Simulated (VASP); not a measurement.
Input:

```xyz
3
Lattice="3.5566 0.0000 0.0000 -1.7783 3.0801 0.0000 0.0000 0.0000 6.3476" Properties=species:S:1:pos:R:3 pbc="T T T"
Ti    -0.0264     0.0015    -0.0182
Se     0.0340     2.0704     1.5679
Se     1.7708     1.0081     4.7980
```

Level of theory: PBE GGA, VASP's PBE PAW potentials (set 64) (plane waves; VASP). Run with 300 eV cut-off, 7×7×3 Γ-centred mesh, Fermi-Dirac smearing of 0.10 eV, potentials Ti_sv Se.

At this cut-off the stress carries a Pulay error, which pulls relaxed volumes low.

Problem. Give the stress tensor in GPa (positive for a compressed cell).

Solution. 
```
-0.82   0.12  -0.64
 0.12  -1.14  -0.64
-0.64  -0.64  -0.72
```
The pressure is its mean diagonal, -0.89 GPa.

The structure comes from a computed database's TiSe2 entry; how it stands against other phases isn't given here. The cell was not relaxed at this level, atoms are displaced from their ideal sites.
